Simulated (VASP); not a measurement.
These are r2SCAN meta-GGA, VASP's PBE PAW potentials (set 64) (plane waves; VASP 6.6.1) values and carry that method's errors.

Input for VASP

### INCAR
```
ALGO = Normal
EDIFF = 1E-6
EDIFFG = -0.02
ENCUT = 400
IBRION = 2
ISIF = 3
ISMEAR = 0
ISPIN = 2
LASPH = .True.
LCHARG = .False.
LMAXMIX = 4
LMIXTAU = .True.
LORBIT = 10
LREAL = .False.
LWAVE = .False.
METAGGA = R2SCAN
NELM = 100
NSW = 60
PREC = Accurate
SIGMA = 0.05
SYSTEM = MnBr2
```

**POSCAR**
```
MnBr2
1
    3.8654731210    -0.0000000000    -0.0000000000
   -1.9327365605     3.3475978522     0.0000000000
   -0.0000000000     0.0000000000     6.4528079866
Mn Br
1 2
Direct
  0.0000000000   0.0000000000   0.0000000000
  0.3333330000   0.6666670000   0.2333773543
  0.6666670000   0.3333330000   0.7666226457
```

File KPOINTS:
```
Automatic mesh
0
Gamma
6 6 3
0 0 0
```

POTCAR, in this order: Mn_pv Br (PBE.64 set). Program: vasp_std. The INCAR's line for the spin-polarised start is left out here.

Output of the run:

### OUTCAR
```
 ion  position               nearest neighbor table
   1  0.000  0.000  0.000-   2 2.69   3 2.69   2 2.69   3 2.69   3 2.69   2 2.69
   2  0.333  0.667  0.233-   1 2.69   1 2.69   1 2.69
   3  0.667  0.333  0.767-   1 2.69   1 2.69   1 2.69
  LATTYP: Found a hexagonal cell.
 ALAT       =     3.8654731210
 C/A-ratio  =     1.6693449378
 Subroutine PRICEL returns:
 Original cell was already a primitive cell.
 Subroutine GETGRP returns: Found 12 space group operations
The static configuration has the point symmetry D_3d.
The dynamic configuration has the point symmetry D_3d.
The overall configuration has the point symmetry D_3d.
 Subroutine INISYM returns: Found 12 space group operations
 Subroutine IBZKPT returns following result:
 Found     17 irreducible k-points:

 Following reciprocal coordinates:
            Coordinates               Weight
  0.000000  0.000000  0.000000      1.000000
  0.166667  0.000000  0.000000      6.000000
  0.333333  0.000000  0.000000      6.000000
  0.500000  0.000000  0.000000      3.000000
  0.166667  0.166667  0.000000      6.000000
  0.333333  0.166667  0.000000     12.000000
...
```

**OSZICAR**
```
       N       E                     dE             d eps       ncg     rms          rms(c)
DAV:   1     0.141425626779E+03    0.14143E+03   -0.12687E+04  1556   0.108E+03
DAV:   2    -0.373675644440E+02   -0.17879E+03   -0.17144E+03  1472   0.290E+02
DAV:   3    -0.505174834349E+02   -0.13150E+02   -0.13063E+02  1460   0.823E+01
DAV:   4    -0.507228482036E+02   -0.20536E+00   -0.20513E+00  1513   0.112E+01
DAV:   5    -0.507256609633E+02   -0.28128E-02   -0.28125E-02  1493   0.143E+00    0.973E+00
DAV:   6    -0.472526125384E+02    0.34730E+01   -0.89847E+00  1498   0.357E+01    0.107E+01
DAV:   7    -0.454789642514E+02    0.17736E+01   -0.87342E-01  1331   0.888E+00    0.716E+00
DAV:   8    -0.446640674083E+02    0.81490E+00   -0.27241E-01  1328   0.609E+00    0.396E+00
DAV:   9    -0.449871629824E+02   -0.32310E+00   -0.37063E-01  1292   0.615E+00    0.972E-01
DAV:  10    -0.450211569965E+02   -0.33994E-01   -0.37341E-02  1425   0.229E+00    0.277E-01
DAV:  11    -0.450678183569E+02   -0.46661E-01   -0.23075E-02  1316   0.135E+00    0.163E-01
DAV:  12    -0.450693791142E+02   -0.15608E-02   -0.13724E-03  1412   0.460E-01    0.104E-01
DAV:  13    -0.450694178474E+02   -0.38733E-04   -0.57110E-04  1367   0.180E-01    0.485E-02
DAV:  14    -0.450695563114E+02   -0.13846E-03   -0.13725E-04  1372   0.114E-01    0.247E-02
DAV:  15    -0.450695644974E+02   -0.81860E-05   -0.15202E-05  1418   0.434E-02    0.171E-02
DAV:  16    -0.450695634091E+02    0.10883E-05   -0.16136E-05  1334   0.286E-02    0.105E-02
DAV:  17    -0.450695614414E+02    0.19677E-05   -0.28156E-06  1086   0.198E-02    0.251E-03
DAV:  18    -0.450695613739E+02    0.67503E-07   -0.40116E-07   757   0.530E-03
   1 F= -.45069561E+02 E0= -.45069561E+02  d E =-.450696E+02  mag=     5.0000
```

OUTCAR:
```
------------------------ aborting loop because EDIFF is reached ----------------------------------------
  FORCE on cell =-STRESS in cart. coord.  units (eV):
  Direction    XX          YY          ZZ          XY          YZ          ZX
  --------------------------------------------------------------------------------------
  Total       -0.0228556     -0.0228556     -0.0333812      0.0000000      0.0000000      0.0000000
  in kB       -0.4385495     -0.4385495     -0.6405137      0.0000000      0.0000000      0.0000000
  external PRESSURE =      -0.5058709 kB  Pullay stress =       0.0000000 kB
  volume of cell :       83.50
      direct lattice vectors                 reciprocal lattice vectors
     3.865473121  0.000000000  0.000000000     0.258700544  0.149360832  0.000000000
    -1.932736560  3.347597852  0.000000000     0.000000000  0.298721664  0.000000000
     0.000000000  0.000000000  6.452807987     0.000000000  0.000000000  0.154971293
 POSITION                                       TOTAL-FORCE (eV/Angst)
 -----------------------------------------------------------------------------------
      0.00000      0.00000      0.00000        -0.000000      0.000000     -0.000000
     -0.00000      2.23173      1.50594         0.000000      0.000000      0.016537
      1.93274      1.11586      4.94687         0.000000      0.000000     -0.016537
 -----------------------------------------------------------------------------------
    total drift:                               -0.000000     -0.000000      0.000000
  FREE ENERGIE OF THE ION-ELECTRON SYSTEM (eV)
  ---------------------------------------------------
  free  energy   TOTEN  =       -45.0695613739 eV

  energy  without entropy=      -45.0695613739  energy(sigma->0) =      -45.06956137

 total charge

# of ion       s       p       d       tot
------------------------------------------
    1        0.200   6.140   4.896  11.236
    2        1.606   3.303   0.017   4.926
    3        1.606   3.303   0.017   4.926
--------------------------------------------------
tot          3.411  12.746   4.931  21.088

 magnetization (x)

# of ion       s       p       d       tot
------------------------------------------
    1        0.034   0.024   4.465   4.523
    2        0.009   0.070   0.005   0.084
    3        0.009   0.070   0.005   0.084
--------------------------------------------------
tot          0.051   0.164   4.476   4.691

 reached required accuracy - stopping structural energy minimisation
```
(Selected blocks of OUTCAR.)

**OUTCAR**
```
 val. band max:        1.1579338825   @ k =   0.0000   0.0000   0.3333

 cond. band min:       3.7968896149   @ k =   0.5000   0.0000   0.0000


 Fermi energy:         1.4889131979

 spin component 1

 k-point     1 :       0.0000    0.0000    0.0000
  band No.  band energies     occupation
      1     -50.8636      1.00000
      2     -50.8578      1.00000
      3     -50.8578      1.00000
      4     -14.2632      1.00000
      5     -13.6181      1.00000
      6      -3.6397      1.00000
      7      -2.5954      1.00000
      8      -2.5953      1.00000
      9      -1.3704      1.00000
     10      -1.3703      1.00000
     11      -0.9813      1.00000
     12      -0.1726      1.00000
     13      -0.1726      1.00000
     14      -0.0778      1.00000
     15       1.1064      1.00000
     16       1.1065      1.00000
     17       4.7899      0.00000
     18       6.5854      0.00000
     19       9.6253      0.00000

 k-point     2 :       0.1667    0.0000    0.0000
  band No.  band energies     occupation
      1     -50.8636      1.00000
      2     -50.8584      1.00000
      3     -50.8579      1.00000
      4     -14.1336      1.00000
      5     -13.5773      1.00000
      6      -3.4139      1.00000
      7      -2.7218      1.00000
      8      -2.5377      1.00000
      9      -1.7923      1.00000
     10      -1.5025      1.00000
     11      -1.1730      1.00000
     12      -0.5498      1.00000
     13      -0.2819      1.00000
     14      -0.2238      1.00000
     15       0.7396      1.00000
     16       1.0485      1.00000
     17       5.7898      0.00000
     18       7.5186      0.00000
     19       8.6226      0.00000

 k-point     3 :       0.3333    0.0000    0.0000
  band No.  band energies     occupation
      1     -50.8634      1.00000
      2     -50.8599      1.00000
      3     -50.8583      1.00000
      4     -13.8369      1.00000
      5     -13.5124      1.00000
...
```

The run has a spin-polarised start. Other spin orders were not tried in this run.

The structure comes from a computed database's MnBr2 entry (P-3m1); how it stands against other phases isn't given here. It was relaxed first. The start is the result of an earlier pass.
